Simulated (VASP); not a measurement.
VASP runs on BeSe (space group F-43m) share one base input (PBE GGA, plane waves, VASP's PBE PAW potentials (set 64)) and change the settings named in each case.

File KPOINTS:
```
kpoints
0
G
11 11 11
0 0 0
```

POSCAR:
```
BeSe
1
    0.0000000000     2.5986990000     2.5986990000
    2.5986990000     0.0000000000     2.5986990000
    2.5986990000     2.5986990000     0.0000000000
Be Se
1 1
Direct
  0.0000000000   0.0000000000   0.0000000000
  0.2500000000   0.2500000000   0.2500000000
```

INCAR:
```
SYSTEM = BeSe
PREC = Accurate
ENCUT = 300
EDIFF = 1E-6
NELM = 100
ALGO = Normal
LREAL = .FALSE.
LASPH = .TRUE.
ISMEAR = 0
SIGMA = 0.01
GGA = PE
LMAXMIX = 4
LWAVE = .FALSE.
LCHARG = .FALSE.
ISIF = 2
```

POTCAR, in this order: Be Se (PBE.64 set). Program: vasp_std.

```csv
change,E(σ→0) (eV/atom),pressure (GPa),gap on the mesh (eV)
base run,-4.4286,-0.65,2.74
GGA = PS,?,?,?
"GGA_COMPAT = .FALSE., LNONCOLLINEAR = .TRUE., LSORBIT = .TRUE., MAGMOM = 0.0 0.0 0.0 0.0 0.0 0.0, program vasp_ncl",-4.4369,-0.63,2.60
KPOINTS 6×6×6 Γ-centred mesh,?,?,?
```

Q: What belongs in the gaps?

A: 
- GGA = PS, E(σ→0) (eV/atom): -4.7182
- GGA = PS, pressure (GPa): -2.66
- GGA = PS, gap on the mesh (eV): 2.59
- KPOINTS 6×6×6 Γ-centred mesh, E(σ→0) (eV/atom): -4.4265
- KPOINTS 6×6×6 Γ-centred mesh, pressure (GPa): -0.61
- KPOINTS 6×6×6 Γ-centred mesh, gap on the mesh (eV): 2.69

The 6×6×6 mesh contains the X point, where it finds the conduction-band minimum. The 11×11×11 mesh misses X, so its gaps come out slightly too wide, and the lower gap on the coarser mesh is mostly a matter of which k-points are sampled.

Energies of different potentials or functionals have different zeros. At this cut-off the stress carries a Pulay error, which pulls relaxed volumes low.

The structure comes from a computed database's BeSe entry; how it stands against other phases isn't given here. The cell was not relaxed at this level, and it may have been scaled.
